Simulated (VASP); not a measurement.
Here is the system:

```
CoBr2
1.0
    3.74319     0.00000     0.00000
   -1.87159     3.24170     0.00000
    0.00000     0.00000     6.41283
Co Br
1 2
Direct
  0.00000   0.00000   0.00000
  0.33333   0.66667   0.22196
  0.66667   0.33333   0.77804
```

Level of theory: PBEsol GGA, VASP's PBE PAW potentials (set 64) (plane waves; VASP). Run with 300 eV cut-off, 7×7×4 Γ-centred mesh, Gaussian smearing of 0.050 eV, potentials Co Br.

The run has a spin-polarised start. With one Co atom per cell, it ends ferromagnetic at 3.0 μB per cell. Other spin orders were not tried in this run.

Question: Give the spin-up energies of bands 3 to 15 at the high-symmetry points, in eV from the valence-band maximum.

Answer: 
| band | Γ | M | K | A | L | H |
|---|---|---|---|---|---|---|
| 3 | -5.16 | -5.34 | -4.86 | -4.71 | -5.39 | -4.75 |
| 4 | -3.92 | -4.29 | -4.30 | -3.92 | -4.53 | -4.41 |
| 5 | -3.92 | -3.80 | -4.30 | -3.92 | -3.83 | -4.41 |
| 6 | -2.65 | -3.69 | -3.49 | -2.50 | -3.69 | -3.46 |
| 7 | -2.08 | -2.91 | -3.49 | -2.42 | -2.91 | -3.46 |
| 8 | -2.08 | -2.90 | -3.17 | -2.08 | -2.58 | -3.37 |
| 9 | -1.35 | -2.67 | -2.92 | -2.08 | -2.42 | -2.92 |
| 10 | -1.35 | -1.87 | -1.55 | -1.40 | -1.87 | -1.60 |
| 11 | -1.35 | -1.83 | -1.55 | -1.40 | -1.83 | -1.60 |
| 12 | -0.15 | -0.58 | -0.92 | -0.10 | -0.52 | -0.56 |
| 13 | -0.15 | -0.22 | -0.92 | -0.10 | -0.34 | -0.56 |
| 14 | 3.26 | 4.20 | 4.75 | 4.50 | 4.00 | 5.43 |
| 15 | 4.88 | 5.72 | 8.12 | 4.89 | 5.53 | 6.77 |

Question: Give the spin-down energies of bands 3 to 15 at the high-symmetry points, in eV from the valence-band maximum.

Answer: 
| band | Γ | M | K | A | L | H |
|---|---|---|---|---|---|---|
| 3 | -4.75 | -5.06 | -4.57 | -4.19 | -5.11 | -4.46 |
| 4 | -2.59 | -4.10 | -3.92 | -2.57 | -4.34 | -4.10 |
| 5 | -2.59 | -2.69 | -3.92 | -2.57 | -2.62 | -4.10 |
| 6 | -1.14 | -2.55 | -2.96 | -2.20 | -2.48 | -3.16 |
| 7 | -1.14 | -2.50 | -2.54 | -1.19 | -2.38 | -2.29 |
| 8 | -1.12 | -2.47 | -2.54 | -1.19 | -2.20 | -2.29 |
| 9 | -0.53 | -0.48 | 0.00 | -0.53 | -0.49 | -0.03 |
| 10 | -0.53 | -0.01 | 0.00 | -0.53 | -0.02 | -0.03 |
| 11 | 0.15 | 0.22 | 0.08 | 0.20 | 0.21 | 0.09 |
| 12 | 1.65 | 1.48 | 1.17 | 1.69 | 1.39 | 1.37 |
| 13 | 1.65 | 1.48 | 1.17 | 1.69 | 1.54 | 1.37 |
| 14 | 3.60 | 4.73 | 5.24 | 4.96 | 4.48 | 5.99 |
| 15 | 5.08 | 5.92 | 8.41 | 5.10 | 5.69 | 6.98 |

The gap is direct, 0.08 eV, from the valence maximum at K to the conduction minimum at K.

The structure comes from a computed database's CoBr2 entry (P-3m1); how it stands against other phases isn't given here. The cell was not relaxed at this level.
